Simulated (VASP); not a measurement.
These are PBE GGA, VASP's PBE PAW potentials (set 64) (plane waves; VASP) values and carry that method's errors.

A VASP calculation is set up with these files.

### POSCAR
```
TaC(110) slab
1
    3.1668175622     0.0000000000     0.0000000000
    0.0000000000     4.4785566927     0.0000000000
    0.0000000000     0.0000000000    30.8964992168
Ta C
10 10
Direct
  0.0000000000   0.0000000000   0.2752053194
  0.5000000000   0.5000000000   0.3169784524
  0.0000000000   0.0000000000   0.3711128527
  0.5000000000   0.5000000000   0.4238517278
  0.0000000000   0.0000000000   0.4752987621
  0.5000000000   0.5000000000   0.5247012379
  0.0000000000   0.0000000000   0.5761482722
  0.5000000000   0.5000000000   0.6288871473
  0.0000000000   0.0000000000   0.6830215476
  0.5000000000   0.5000000000   0.7247946806
  0.5000000000   0.0000000000   0.3200038755
  0.0000000000   0.5000000000   0.2684904135
  0.5000000000   0.0000000000   0.4227382078
  0.0000000000   0.5000000000   0.3719215886
  0.5000000000   0.0000000000   0.5258471171
  0.0000000000   0.5000000000   0.4741528829
  0.5000000000   0.0000000000   0.6280784114
  0.0000000000   0.5000000000   0.5772617922
  0.5000000000   0.0000000000   0.7315095865
  0.0000000000   0.5000000000   0.6799961245
```

**INCAR**
```
# general
SYSTEM  = TaC(110) slab
PREC    = Normal
ENCUT   = 450
LREAL   = Auto
LASPH   = T

# electronic loop
EDIFF   = 1E-6
NELM    = 100
NELMIN  = 4
ALGO    = Normal
LMAXMIX = 6

# smearing
ISMEAR  = 1
SIGMA   = 0.1

# functional
GGA     = PE

# output
LWAVE   = F
LCHARG  = F
LORBIT  = 11
LVHAR   = T

# other
LDIPOL  = T
IDIPOL  = 3
DIPOL   = 0.5 0.5 0.5
```

File KPOINTS:
```
Automatic
0
gamma
9 6 1
```

POTCAR, in this order: Ta_pv C (PBE.64 set). Program: vasp_std. Read from the step before: WAVECAR.

Unless said otherwise, spin-orbit coupling is left out, though it shifts the bands of the heavy elements here.

Question: Estimate the energy per atom (σ→0), band gap (on the k-mesh).

Answer: 
```json
{
  "energy per atom (σ→0)": "-10816 meV/atom",
  "band gap (on the k-mesh)": "none (metal, semimetal or under 0.01 eV)"
}
```

### OSZICAR
```
       N       E                     dE             d eps       ncg     rms          rms(c)
DAV:   1    -0.216312632386E+03   -0.21631E+03   -0.65255E-05  4240   0.354E-02    0.162E-02
DAV:   2    -0.216313112847E+03   -0.48046E-03   -0.19034E-03  5072   0.181E-01    0.843E-02
DAV:   3    -0.216312609035E+03    0.50381E-03   -0.12935E-03  5280   0.152E-01    0.362E-03
DAV:   4    -0.216312611297E+03   -0.22618E-05   -0.26422E-05  3992   0.127E-02    0.182E-03
DAV:   5    -0.216312611312E+03   -0.15276E-07   -0.10198E-06  2920   0.324E-03
   1 F= -.21631261E+03 E0= -.21631090E+03  d E =-.511991E-02
```

The cell is a thin slab with vacuum, built from TaC (rock salt): (110) face.
